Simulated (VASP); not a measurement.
Data:

```
CELL_PARAMETERS angstrom
      2.56698     1.48205     4.60543
     -2.56698     1.48205     4.60543
      0.00000    -2.96409     4.60543
ATOMIC_POSITIONS crystal
  Li 0.71678 0.71678 0.71678
  Li 0.21678 0.21678 0.21678
  Ta 0.00054 0.00054 0.00054
  Ta 0.50054 0.50054 0.50054
  O  0.77553 0.38569 0.13327
  O  0.13327 0.77553 0.38569
  O  0.38569 0.13327 0.77553
  O  0.63327 0.88569 0.27553
  O  0.88569 0.27553 0.63327
  O  0.27553 0.63327 0.88569
```

Calculation: PBEsol GGA, VASP's PBE PAW potentials (set 64) (plane waves; VASP). Run with 400 eV cut-off, 8×8×8 Γ-centred mesh shifted by (0.5, 0.5, 0.5), Gaussian smearing of 0.010 eV, potentials Li_sv Ta_pv O.

At this cut-off the stress carries a Pulay error, which pulls relaxed volumes low.

Question: Give the stress tensor in GPa (positive for a compressed cell).

Answer: 
```
-6.44   0.00   0.00
 0.00  -6.44   0.00
 0.00   0.00  -7.14
```
The pressure is its mean diagonal, -6.68 GPa.

The structure comes from a computed database's LiTaO3 entry; how it stands against other phases isn't given here. The cell was not relaxed at this level.
